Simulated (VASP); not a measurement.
Method: vdW-DF-cx, VASP's PBE PAW potentials (set 64) (plane waves; VASP).

A VASP calculation is set up with these files.

### POSCAR
```
PbTe
1
    0.0000000000     3.2300000000     3.2300000000
    3.2300000000     0.0000000000     3.2300000000
    3.2300000000     3.2300000000     0.0000000000
Te Pb
1 1
Direct
  0.5000000000   0.5000000000   0.5000000000
  0.0000000000   0.0000000000   0.0000000000
```

**KPOINTS**
```
kpoints
0
G
 7 7 7
0 0 0
```

**INCAR**
```
# general
SYSTEM    =  PbTe
PREC      =  Accurate
ENCUT     =  520   # plane-wave cut-off (eV)
LREAL     =  .FALSE.   # projection in real space or not
LASPH     =  .TRUE.

# electronic loop
EDIFF     =  1E-6
NELM      =  100   # most electronic steps
ALGO      =  Normal   # blocked Davidson
LMAXMIX   =  4

# smearing
ISMEAR    =  0
SIGMA     =  0.05   # width (eV)

# functional
GGA       =  CX
LUSE_VDW  =  .TRUE.
AGGAC     =  0.0

# ions
IBRION    =  2   # conjugate gradients
NSW       =  60   # most ionic steps
ISIF      =  3
EDIFFG    =  -0.01

# output
LWAVE     =  .FALSE.
LCHARG    =  .FALSE.
```

POTCAR, in this order: Te Pb_d (PBE.64 set). Program: vasp_std.

Task: What will the output report for the number of irreducible k-points (NKPTS), largest plane-wave count, number of space-group operations, FFT grid (NGX, NGY, NGZ)?

Result: 
| Quantity | Result |
|---|---|
| number of irreducible k-points (NKPTS) | 20 |
| largest plane-wave count | 1837 |
| number of space-group operations | 48 |
| FFT grid (NGX, NGY, NGZ) | 36 × 36 × 36 |

The compound is PbTe in the rock salt structure. The run relaxes the cell at this level; the starting cell already met the force criterion, so it stopped after one ionic step.
